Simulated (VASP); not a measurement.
Output of a VASP run:

**OSZICAR**
```
       N       E                     dE             d eps       ncg     rms          rms(c)
DAV:   1     0.115491324524E+03    0.11549E+03   -0.84510E+03   416   0.122E+03
DAV:   2     0.980673114725E+00   -0.11451E+03   -0.10841E+03   451   0.277E+02
DAV:   3    -0.435286429504E+01   -0.53335E+01   -0.53088E+01   496   0.615E+01
DAV:   4    -0.438934102139E+01   -0.36477E-01   -0.36460E-01   441   0.497E+00
DAV:   5    -0.438954217802E+01   -0.20116E-03   -0.20115E-03   506   0.361E-01    0.676E+00
DAV:   6    -0.409165903126E+01    0.29788E+00   -0.63103E-01   591   0.118E+01    0.538E+00
DAV:   7    -0.408348359533E+01    0.81754E-02   -0.12103E-01   441   0.284E+00    0.253E+00
DAV:   8    -0.408285690943E+01    0.62669E-03   -0.14004E-02   426   0.168E+00    0.198E-01
DAV:   9    -0.408270555599E+01    0.15135E-03   -0.20940E-03   481   0.702E-01    0.743E-02
DAV:  10    -0.408271049432E+01   -0.49383E-05   -0.20025E-04   441   0.203E-01    0.334E-02
DAV:  11    -0.408272842406E+01   -0.17930E-04   -0.55921E-05   426   0.858E-02    0.135E-02
DAV:  12    -0.408272588029E+01    0.25438E-05   -0.12452E-05   459   0.528E-02    0.512E-03
DAV:  13    -0.408272619171E+01   -0.31143E-06   -0.18504E-06   379   0.923E-03
   1 F= -.40827262E+01 E0= -.40825476E+01  d E =-.357089E-03
```

OUTCAR:
```
------------------------ aborting loop because EDIFF is reached ----------------------------------------
  FORCE on cell =-STRESS in cart. coord.  units (eV):
  Direction    XX          YY          ZZ          XY          YZ          ZX
  --------------------------------------------------------------------------------------
  Total        0.0157905      0.0157905      0.0157905      0.0000000      0.0000000      0.0000000
  in kB        0.4106594      0.4106594      0.4106594      0.0000000      0.0000000      0.0000000
  external PRESSURE =       0.4106594 kB  Pullay stress =       0.0000000 kB
  volume of cell :       61.61
      direct lattice vectors                 reciprocal lattice vectors
     0.000000000  3.134713706  3.134713706    -0.159504199  0.159504199  0.159504199
     3.134713706  0.000000000  3.134713706     0.159504199 -0.159504199  0.159504199
     3.134713706  3.134713706  0.000000000     0.159504199  0.159504199 -0.159504199
  FREE ENERGIE OF THE ION-ELECTRON SYSTEM (eV)
  ---------------------------------------------------
  free  energy   TOTEN  =        -4.0827261917 eV

  energy  without entropy=       -4.0823691030  energy(sigma->0) =       -4.08254765
```
(Selected blocks of OUTCAR.)

### POSCAR
```
HgSe
1
    0.0000000000     3.1347137062     3.1347137062
    3.1347137062     0.0000000000     3.1347137062
    3.1347137062     3.1347137062     0.0000000000
Hg Se
1 1
Direct
  0.0000000000   0.0000000000   0.0000000000
  0.2500000000   0.2500000000   0.2500000000
```

Problem. Reconstruct the remaining input files.

Solution. One answer among several that fit: the input of the run itself, PBE GGA, plane waves, VASP's PBE PAW potentials (set 64).

**INCAR**
```
ALGO = Normal   # blocked Davidson
LMAXMIX = 6   # l cut-off of mixed one-centre charges
LWAVE = T
ISMEAR = 0   # Gaussian
GGA = PE
SYSTEM = HgSe
LREAL = F   # projection in real space or not
PREC = Accurate
SIGMA = 0.05
NELM = 100
EDIFF = 1E-6   # SCF stop (eV)
LCHARG = F
LASPH = T   # aspherical one-centre terms
ENCUT = 520
```

File KPOINTS:
```
Automatic mesh
0
gamma
6 6 6
```

POTCAR, in this order: Hg Se (PBE.64 set). Program: vasp_std.

The compound is HgSe in the zinc blende structure. It was relaxed first, which changed the volume by +10 %.
